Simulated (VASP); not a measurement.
# LaP (P4/nmm) in VASP: a series of runs, part 2 of 2

VASP 6.6.1.

## Step 3: Single point, PBEsol

This run uses another cell than the first one, of 23.41 Å³/atom, 0.961 times its volume.

Contents of INCAR:

```
PREC = Accurate
ENCUT = 520
EDIFF = 1E-7
ISMEAR = 0
SIGMA = 0.05
LREAL = False
LASPH = True
NELM = 100
ALGO = Normal
ISIF = 2
LWAVE = False
LCHARG = True
GGA = PS
LELF = True
LVHAR = True
NBANDS = 24
```

Contents of KPOINTS:

```
Automatic mesh
0
Gamma
  6 6 8
```

Contents of POSCAR:

```
LaP
1.0
    5.1274183600      0.0000000000      0.0000000000
    0.0000000000      5.1274183600      0.0000000000
    0.0000000000      0.0000000000      3.5611400379
La P
2 2
Direct
    0.5000000000      0.0000000000      0.3720952630
    0.0000000000      0.5000000000      0.6279047370
    0.0000000000      0.0000000000      0.0000000000
    0.5000000000      0.5000000000      0.0000000000
```

Potentials or basis: VASP PAW PBE potentials, release 64 (La, P).

On the command line:

```sh
cat potpaw_PBE.64/La/POTCAR potpaw_PBE.64/P/POTCAR > POTCAR
mpirun -np 1 vasp_std > vasp.out
```

OUTCAR:

```text
PREC = Accurate
   ENCUT = 520
   EDIFF = 1E-7
   ISMEAR = 0
   LREAL = False
   LASPH = True
   NELM = 100
   ISIF = 2
   GGA = PS

 ion  position               nearest neighbor table
   1  0.500  0.000  0.372-   3 2.89   4 2.89   4 2.89   3 2.89
   2  0.000  0.500  0.628-   3 2.89   4 2.89   3 2.89   4 2.89
   3  0.000  0.000  0.000-   1 2.89   2 2.89   2 2.89   1 2.89
   4  0.500  0.500  0.000-   1 2.89   2 2.89   1 2.89   2 2.89

  LATTYP: Found a simple tetragonal cell.
 ALAT       =     5.1274183600
 C/A-ratio  =     0.6945288619

  Lattice vectors:

 A1 = (   5.1274183600,   0.0000000000,   0.0000000000)
 A2 = (   0.0000000000,   5.1274183600,   0.0000000000)
 A3 = (   0.0000000000,   0.0000000000,   3.5611400379)

Analysis of symmetry for initial positions (statically):
=====================================================================
 Subroutine PRICEL returns:
 Original cell was already a primitive cell.

 Routine SETGRP: Setting up the symmetry group for a
 simple tetragonal supercell.

 Subroutine GETGRP returns: Found 16 space group operations
 (whereof  8 operations were pure point group operations)
 out of a pool of 16 trial point group operations.

The static configuration has the point symmetry D_2d.
 The point group associated with its full space group is D_4h.

Analysis of symmetry for dynamics (positions and initial velocities):
=====================================================================
 Subroutine PRICEL returns:
 Original cell was already a primitive cell.

 Routine SETGRP: Setting up the symmetry group for a
 simple tetragonal supercell.

 Subroutine GETGRP returns: Found 16 space group operations
 (whereof  8 operations were pure point group operations)
 out of a pool of 16 trial point group operations.

The dynamic configuration has the point symmetry D_2d.
 The point group associated with its full space group is D_4h.

 Subroutine INISYM returns: Found 16 space group operations
 (whereof  8 operations are pure point group operations),
 and found     1 'primitive' translations

----------------------------------------------------------------------------------------

                                     Primitive cell

  volume of cell :      93.6239

  direct lattice vectors                    reciprocal lattice vectors
     5.127418360  0.000000000  0.000000000     0.195029921  0.000000000  0.000000000
     0.000000000  5.127418360  0.000000000     0.000000000  0.195029921  0.000000000
     0.000000000  0.000000000  3.561140038     0.000000000  0.000000000  0.280808951

  length of vectors
     5.127418360  5.127418360  3.561140038     0.195029921  0.195029921  0.280808951

  position of ions in fractional coordinates (direct lattice)
     0.500000000  0.000000000  0.372095263
     0.000000000  0.500000000  0.627904737
     0.000000000  0.000000000  0.000000000
     0.500000000  0.500000000  0.000000000

  ion indices of the primitive-cell ions
   primitive index   ion index
                 1           1
                 2           2
                 3           3
                 4           4

----------------------------------------------------------------------------------------

 KPOINTS: Automatic mesh

Automatic generation of k-mesh.
 Grid dimensions read from file:
 generate k-points for:    6    6    8

 Generating k-lattice:

  Cartesian coordinates                     Fractional coordinates (reciprocal lattice)
     0.032504987  0.000000000  0.000000000     0.166666667  0.000000000  0.000000000
     0.000000000  0.032504987  0.000000000     0.000000000  0.166666667  0.000000000
     0.000000000  0.000000000  0.035101119     0.000000000  0.000000000  0.125000000

  Length of vectors
     0.032504987  0.032504987  0.035101119

  Shift w.r.t. Gamma in fractional coordinates (k-lattice)
     0.000000000  0.000000000  0.000000000

 Subroutine IBZKPT returns following result:
 ===========================================

 Found     50 irreducible k-points:

 Following reciprocal coordinates:
            Coordinates               Weight
  0.000000  0.000000  0.000000      1.000000
  0.166667  0.000000  0.000000      4.000000
  0.333333  0.000000  0.000000      4.000000
  0.500000  0.000000  0.000000      2.000000
  0.166667  0.166667  0.000000      4.000000
  0.333333  0.166667  0.000000      8.000000
[... 16 lines left out ...]
  0.333333  0.000000  0.250000      8.000000
  0.500000  0.000000  0.250000      4.000000
 [... further k-points ...]
   k-points           NKPTS =     50   k-points in BZ     NKDIM =     50   number of bands    NBANDS=     24
   number of dos      NEDOS =    301   number of ions     NIONS =      4
   total plane-waves  NPLWV =  44800
   dimension x,y,z NGX =    40 NGY =   40 NGZ =   28
   dimension x,y,z NGXF=    80 NGYF=   80 NGZF=   56
   ions per type =               2   2
   NGX,Y,Z   is equivalent  to a cutoff of  12.97, 12.97, 13.07 a.u.
   NGXF,Y,Z  is equivalent  to a cutoff of  25.94, 25.94, 26.14 a.u.
 SYSTEM =  unknown system
   PREC   = accura    normal or accurate (medium, high low for compatibility)
   ISTART =      0    job   : 0-new  1-cont  2-samecut
   ICHARG =      2    charge: 1-file 2-atom 10-const
   ISPIN  =      1    spin polarized calculation?
   LNONCOLLINEAR =      F non collinear calculations
   LSORBIT =      F    spin-orbit coupling
   LASPH  =      T    aspherical Exc in radial PAW
   ENCUT  =  520.0 eV  38.22 Ry    6.18 a.u.   9.53  9.53  6.62*2*pi/ulx,y,z
   NELM   =    100;   NELMIN=  2; NELMDL= -5     # of ELM steps
   EDIFF  = 0.1E-06   stopping-criterion for ELM
   LREAL  =      F    real-space projection
   EDIFFG = 0.1E-05   stopping-criterion for IOM
   NSW    =      0    number of steps for IOM
   IBRION =     -1    ionic relax: 0-MD 1-quasi-New 2-CG
   NFREE  =      0    steps in history (QN), initial steepest desc. (CG)
   ISIF   =      2    stress and relaxation
   ISYM   =      2    0-nonsym 1-usesym 2-fastsym
   POTIM  = 0.5000    time-step for ionic-motion
   TEBEG  =    0.0;   TEEND  =   0.0 temperature during run
   PSTRESS=    0.0 pullay stress
   NELECT =      32.0000    total number of electrons
   NUPDOWN=      -1.0000    fix difference up-down
   EMIN   =  10.00;   EMAX   =-10.00  energy-range for DOS
   EFERMI =   0.00;   METHOD = LEGACY
   ISMEAR =     0;   SIGMA  =   0.05  broadening in eV -4-tet -1-fermi 0-gaus
   EFERMI_NEDOS =   21; number of points for ismear=-14 and -15
   IALGO  =     38    algorithm
   IMIX   =      4    mixing-type and parameters
     AMIX     =   0.40;   BMIX     =  1.00
     AMIX_MAG =   1.60;   BMIX_MAG =  1.00
  volume/ion in A,a.u.               =      23.41       157.95
  Fermi-wavevector in a.u.,A,eV,Ry     =   1.144623  2.163025 17.825847  1.310163
  Thomas-Fermi vector in A             =   2.281315
   LORBIT       =      0    0 simple, 1 ext, 2 COOP (PROOUT), +10 PAW based schemes
   GGA     = PS    functional components
   LHFCALC =     F    Hartree Fock is set to
   AEXX    =    0.0000 exact exchange contribution
   IVDW    =     0    specifies the selected vdW correction
   LEPSILON=     F    determine dielectric tensor
   LRPA    =     F    only Hartree local field effects (RPA)
 non-spin polarized calculation
 Gauss-broadening in eV      SIGMA  =   0.05
  energy-cutoff  :      520.00
  volume of cell :       93.62
 maximum number of plane-waves:      2547
 NGX is ok and might be reduce to    40
   NGX = 19   NGY = 19   NGZ = 13

 number of electron      32.0000000 magnetization

 Free energy of the ion-electron system (eV)
  ---------------------------------------------------
  ext. energy  EPLUGINS =         0.00000000
  ---------------------------------------------------
  free energy    TOTEN  =       -27.41213897 eV

  energy without entropy =      -27.41090759  energy(sigma->0) =      -27.41152328

 E-fermi :   8.7805     XC(G=0): -10.6011

 val. band max:        8.7650139905   @ k =   0.1667   0.1667   0.1250
 cond. band min:       8.7963989719   @ k =   0.1667   0.0000   0.0000
 fundamental gap:      0.0313849814
 Fermi energy:         8.7805387600

 k-point     1 :       0.0000    0.0000    0.0000
  band No.  band energies     occupation
      1     -23.5878      2.00000
      2     -23.4215      2.00000
      3      -7.7931      2.00000
      4      -7.7931      2.00000
      5      -7.0173      2.00000
      6      -7.0173      2.00000
[... 16 lines left out ...]
     23      11.3187      0.00000
     24      11.3188      0.00000
[... 598 lines left out ...]
      2     -23.4426      2.00000
      3      -7.6519      2.00000
      4      -7.6519      2.00000
      5      -7.3247      2.00000
      6      -7.3247      2.00000
[... 16 lines left out ...]
     23      11.3562      0.00000
     24      11.3563      0.00000

 [... further k-points ...]
[... 5 lines left out ...]
  --------------------------------------------------------------------------------------
  -------------------------------------------------------------------------------------
  Total        0.7340895      0.7340895      0.7235194      0.0000000      0.0000000      0.0000000
  in kB       12.5624122     12.5624122     12.3815261      0.0000000      0.0000000      0.0000000
  external PRESSURE =      12.5021169 kB  Pullay stress =       0.0000000 kB

 VOLUME and BASIS-vectors are now :
 -----------------------------------------------------------------------------
  energy-cutoff  :      520.00
  volume of cell :       93.62
      direct lattice vectors                 reciprocal lattice vectors
     5.127418360  0.000000000  0.000000000     0.195029921  0.000000000  0.000000000
     0.000000000  5.127418360  0.000000000     0.000000000  0.195029921  0.000000000
     0.000000000  0.000000000  3.561140038     0.000000000  0.000000000  0.280808951

 POSITION                                       TOTAL-FORCE (eV/Angst)
 -----------------------------------------------------------------------------------
      2.56371      0.00000      1.32508         0.000000      0.000000     -0.000658
      0.00000      2.56371      2.23606         0.000000      0.000000      0.000658
      0.00000      0.00000      0.00000         0.000000     -0.000000      0.000000
      2.56371      2.56371      0.00000         0.000000      0.000000      0.000000
 -----------------------------------------------------------------------------------
    total drift:                                0.000000      0.000000      0.000000

  FREE ENERGIE OF THE ION-ELECTRON SYSTEM (eV)
  ---------------------------------------------------
  free  energy   TOTEN  =       -27.4121389733 eV

  energy  without entropy=      -27.4109075885  energy(sigma->0) =      -27.41152328
```

OSZICAR:

```text
N       E                     dE             d eps       ncg     rms          rms(c)
DAV:   1     0.319955219355E+03    0.31996E+03   -0.11470E+04  2400   0.183E+03
DAV:   2     0.193129572284E+02   -0.30064E+03   -0.29050E+03  3504   0.315E+02
DAV:   3    -0.244823540747E+02   -0.43795E+02   -0.42968E+02  3704   0.155E+02
DAV:   4    -0.275482964495E+02   -0.30659E+01   -0.30137E+01  4608   0.328E+01
DAV:   5    -0.278627289782E+02   -0.31443E+00   -0.31299E+00  4064   0.106E+01    0.626E+00
DAV:   6    -0.274627716766E+02    0.39996E+00   -0.23472E+00  4624   0.851E+00    0.377E+00
DAV:   7    -0.274201925176E+02    0.42579E-01   -0.20145E-01  4056   0.353E+00    0.185E+00
DAV:   8    -0.274120520630E+02    0.81405E-02   -0.39569E-02  4520   0.182E+00    0.250E-01
DAV:   9    -0.274118340970E+02    0.21797E-03   -0.41772E-03  3896   0.551E-01    0.128E-01
DAV:  10    -0.274119911261E+02   -0.15703E-03   -0.11580E-03  4320   0.251E-01    0.563E-02
DAV:  11    -0.274120851421E+02   -0.94016E-04   -0.29655E-04  4160   0.112E-01    0.293E-02
DAV:  12    -0.274121219454E+02   -0.36803E-04   -0.18322E-04  4544   0.927E-02    0.148E-02
DAV:  13    -0.274121315302E+02   -0.95848E-05   -0.29999E-05  4288   0.290E-02    0.112E-02
DAV:  14    -0.274121378827E+02   -0.63525E-05   -0.71056E-05  3784   0.473E-02    0.316E-03
DAV:  15    -0.274121388751E+02   -0.99245E-06   -0.99109E-06  4408   0.231E-02    0.292E-03
DAV:  16    -0.274121389856E+02   -0.11051E-06   -0.23003E-06  4016   0.982E-03    0.155E-03
DAV:  17    -0.274121389733E+02    0.12332E-07   -0.33452E-07  3648   0.408E-03
   1 F= -.27412139E+02 E0= -.27411523E+02  d E =-.123138E-02
```

stdout:

```text
POSCAR found type information on POSCAR LaP
 POSCAR found :  2 types and       4 ions
 scaLAPACK will be used
 -----------------------------------------------------------------------------
|                                                                             |
|                                                                             |
|     You enforced a specific xc type in the INCAR file but a different       |
|     I HOPE YOU KNOW WHAT YOU ARE DOING!                                     |
|                                                                             |
 -----------------------------------------------------------------------------

 LDA part: xc-table for (Slater+PW92), standard interpolation
 POSCAR, INCAR and KPOINTS ok, starting setup
 FFT: planning ... GRIDC
 FFT: planning ... GRID_SOFT
 FFT: planning ... GRID
 WAVECAR not read
 entering main loop
```

Wall time 1.8 min (1 thread of Intel Xeon 6975P-C (Granite Rapids), shared host); peak memory 0.27 GiB.

What came out:

```yaml
Free_energy: -27.4121 eV
Pressure: 1.3 GPa
Band_gap_on_the_k_mesh: none (metal or under the smearing width)
```

Levels at points of the mesh, in eV from the Fermi level:
```
           k point  band 12  band 13  band 14  band 15  band 16  band 17  band 18  band 19  band 20  band 21
(0.00, 0.00, 0.00)    -1.80    -1.74    -0.81    -0.23    -0.09    -0.09     0.10     1.89     2.18     2.18
(0.50, 0.00, 0.00)    -2.90    -1.61    -1.61    -0.74    -0.74     1.16     1.16     1.83     1.83     2.02
(0.50, 0.50, 0.00)    -4.25    -1.50    -1.50    -0.41    -0.41     0.31     0.31     1.72     1.72     2.46
(0.00, 0.00, 0.50)    -4.04    -3.82    -3.82    -1.42    -1.42     0.76     1.51     2.38     2.53     2.55
(0.50, 0.00, 0.50)    -3.14    -3.12    -3.12    -1.31    -1.31     1.69     1.69     2.14     2.14     2.44
(0.50, 0.50, 0.50)    -2.27    -2.08    -2.08    -0.53    -0.53     0.37     0.37     1.66     1.66     2.29
```

Caveat: the PAW data sets were made with another functional, which shifts forces and pressure a little. The run has no spin-orbit coupling, so splittings on La are missing.
